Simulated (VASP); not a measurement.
Computed with PBEsol GGA, VASP's PBE PAW potentials (set 64) (plane waves; VASP).

The input files of a VASP run:

**KPOINTS**
```
kpoints
0
G
4 4 3
```

File POSCAR:
```
SiO2
1
    5.0166160307    -0.0000000000    -0.0000000000
   -0.0000000000     5.0166160307     0.0000000000
   -0.0000000000    -0.0000000000     6.9754956821
Si O
4 8
Direct
  0.6991756563   0.6991756563   0.5000000000
  0.8008243437   0.1991756563   0.7500000000
  0.3008243437   0.3008243437   1.0000000000
  0.1991756563   0.8008243437   0.2500000000
  0.8932975343   0.7613572616   0.3196372350
  0.7386427384   0.3932975343   0.5696372350
  0.1067024657   0.2386427384   0.8196372350
  0.2613572616   0.6067024657   0.0696372350
  0.3932975343   0.7386427384   0.4303627650
  0.2386427384   0.1067024657   0.1803627650
  0.6067024657   0.2613572616   0.9303627650
  0.7613572616   0.8932975343   0.6803627650
```

**INCAR**
```
SYSTEM = SiO2
PREC = Accurate
ENCUT = 520
EDIFF = 1E-6
NELM = 100
ALGO = Normal
LREAL = .FALSE.
LASPH = .TRUE.
ISMEAR = 0
SIGMA = 0.05
GGA = PS
LWAVE = .FALSE.
LCHARG = .FALSE.
IBRION = 2
ISIF = 3
NSW = 60
EDIFFG = -0.02
```

POTCAR, in this order: Si O (PBE.64 set). Program: vasp_std.

Output

OSZICAR:
```
       N       E                     dE             d eps       ncg     rms          rms(c)
DAV:   1     0.434421856044E+03    0.43442E+03   -0.33175E+04   936   0.149E+03
DAV:   2    -0.755949491861E+02   -0.51002E+03   -0.49604E+03  1203   0.339E+02
DAV:   3    -0.109939961724E+03   -0.34345E+02   -0.34224E+02  1097   0.983E+01
DAV:   4    -0.110474721400E+03   -0.53476E+00   -0.53367E+00  1136   0.131E+01
DAV:   5    -0.110486066336E+03   -0.11345E-01   -0.11341E-01  1062   0.184E+00    0.284E+01
DAV:   6    -0.987950281728E+02    0.11691E+02   -0.52094E+01  1090   0.344E+01    0.136E+01
DAV:   7    -0.987153291371E+02    0.79699E-01   -0.13616E+00  1178   0.532E+00    0.515E+00
DAV:   8    -0.986769457624E+02    0.38383E-01   -0.69855E-02  1090   0.186E+00    0.176E+00
DAV:   9    -0.986864897932E+02   -0.95440E-02   -0.27315E-02  1083   0.112E+00    0.385E-01
DAV:  10    -0.986905248570E+02   -0.40351E-02   -0.67998E-03  1097   0.403E-01    0.122E-01
DAV:  11    -0.986904919722E+02    0.32885E-04   -0.21885E-03  1104   0.242E-01    0.309E-02
DAV:  12    -0.986905090962E+02   -0.17124E-04   -0.73714E-05  1104   0.476E-02    0.236E-02
DAV:  13    -0.986905207188E+02   -0.11623E-04   -0.36267E-05  1097   0.300E-02    0.417E-03
DAV:  14    -0.986905214143E+02   -0.69546E-06   -0.10848E-06   720   0.599E-03
   1 F= -.98690521E+02 E0= -.98690521E+02  d E =-.986905E+02
       N       E                     dE             d eps       ncg     rms          rms(c)
DAV:   1    -0.986900492962E+02    0.47142E-03   -0.16088E-01  1048   0.244E+00    0.215E-01
DAV:   2    -0.986901704559E+02   -0.12116E-03   -0.50115E-03  1104   0.403E-01    0.740E-02
DAV:   3    -0.986900360888E+02    0.13437E-03   -0.16755E-04  1097   0.877E-02    0.348E-02
DAV:   4    -0.986900075569E+02    0.28532E-04   -0.10237E-04  1104   0.637E-02    0.660E-03
DAV:   5    -0.986900089013E+02   -0.13444E-05   -0.13580E-05  1049   0.205E-02    0.711E-03
DAV:   6    -0.986900090044E+02   -0.10312E-06   -0.26903E-07   699   0.325E-03
   2 F= -.98690009E+02 E0= -.98690009E+02  d E =0.512410E-03
       N       E                     dE             d eps       ncg     rms          rms(c)
DAV:   1    -0.986906478743E+02   -0.63897E-03   -0.81362E-02   978   0.174E+00    0.152E-01
DAV:   2    -0.986907066198E+02   -0.58745E-04   -0.25127E-03  1104   0.286E-01    0.528E-02
DAV:   3    -0.986906380835E+02    0.68536E-04   -0.85469E-05  1097   0.624E-02    0.248E-02
DAV:   4    -0.986906231488E+02    0.14935E-04   -0.50360E-05  1104   0.446E-02    0.488E-03
DAV:   5    -0.986906234850E+02   -0.33619E-06   -0.65068E-06   907   0.143E-02
   3 F= -.98690623E+02 E0= -.98690623E+02  d E =-.102071E-03
```

**OUTCAR**
```
------------------------ aborting loop because EDIFF is reached ----------------------------------------
  FORCE on cell =-STRESS in cart. coord.  units (eV):
  Direction    XX          YY          ZZ          XY          YZ          ZX
  --------------------------------------------------------------------------------------
  Total       -0.0046624     -0.0046624      0.0170518      0.0000000      0.0000000     -0.0000000
  in kB       -0.0425598     -0.0425598      0.1556550      0.0000000      0.0000000     -0.0000000
  external PRESSURE =       0.0235118 kB  Pullay stress =       0.0000000 kB
  volume of cell :      175.52
      direct lattice vectors                 reciprocal lattice vectors
     5.015888876 -0.000000000 -0.000000000     0.199366458  0.000000000  0.000000000
     0.000000000  5.015888876  0.000000000     0.000000000  0.199366458  0.000000000
    -0.000000000  0.000000000  6.976264630     0.000000000  0.000000000  0.143343186
 POSITION                                       TOTAL-FORCE (eV/Angst)
 -----------------------------------------------------------------------------------
      3.50683      3.50683      3.48813         0.013901      0.013901     -0.000000
      4.01700      0.99889      5.23220        -0.013901      0.013901     -0.000000
      1.50905      1.50905      0.00000        -0.013901     -0.013901     -0.000000
      0.99889      4.01700      1.74407         0.013901     -0.013901     -0.000000
      4.48115      3.81891      2.22975         0.005564     -0.003368      0.009720
      3.70492      1.97321      3.97382         0.003368      0.005564      0.009720
      0.53474      1.19698      5.71788        -0.005564      0.003368      0.009720
      1.31097      3.04268      0.48568        -0.003368     -0.005564      0.009720
      1.97321      3.70492      3.00245         0.005564      0.003368     -0.009720
      1.19698      0.53474      1.25838         0.003368     -0.005564     -0.009720
      3.04268      1.31097      6.49058        -0.005564     -0.003368     -0.009720
      3.81891      4.48115      4.74652        -0.003368      0.005564     -0.009720
 -----------------------------------------------------------------------------------
    total drift:                                0.000000     -0.000000     -0.000000
  FREE ENERGIE OF THE ION-ELECTRON SYSTEM (eV)
  ---------------------------------------------------
  free  energy   TOTEN  =       -98.6906234850 eV

  energy  without entropy=      -98.6906234850  energy(sigma->0) =      -98.69062348

 reached required accuracy - stopping structural energy minimisation
```
(Selected blocks of OUTCAR.)

**CONTCAR**
```
SiO2
   1.00000000000000
     5.0158888756458788   -0.0000000000000000   -0.0000000000000000
     0.0000000000000000    5.0158888756458788    0.0000000000000000
    -0.0000000000000000    0.0000000000000000    6.9762646299202009
  Si              O
     4     8
Direct
     0.6991451678524905    0.6991451678524905    0.5000000000000000
     0.8008548321475095    0.1991451678524905    0.7500000000000000
     0.3008548321475096    0.3008548321475096    0.0000000000000000
     0.1991451678524905    0.8008548321475095    0.2500000000000000
     0.8933911480699677    0.7613632127027290    0.3196193233737008
     0.7386367872972710    0.3933911480699677    0.5696193233737009
     0.1066088519300323    0.2386367872972710    0.8196193233737009
     0.2613632127027291    0.6066088519300323    0.0696193233737008
     0.3933911480699677    0.7386367872972710    0.4303806766262992
     0.2386367872972710    0.1066088519300323    0.1803806766262992
     0.6066088519300323    0.2613632127027291    0.9303806766262991
     0.7613632127027290    0.8933911480699677    0.6803806766262991
```

The structure comes from a computed database's SiO2 entry (P4_12_12), which is alpha-cristobalite. This run relaxes it. Symmetry was kept, so distortions that lower it aren't found. The start is the result of an earlier pass.
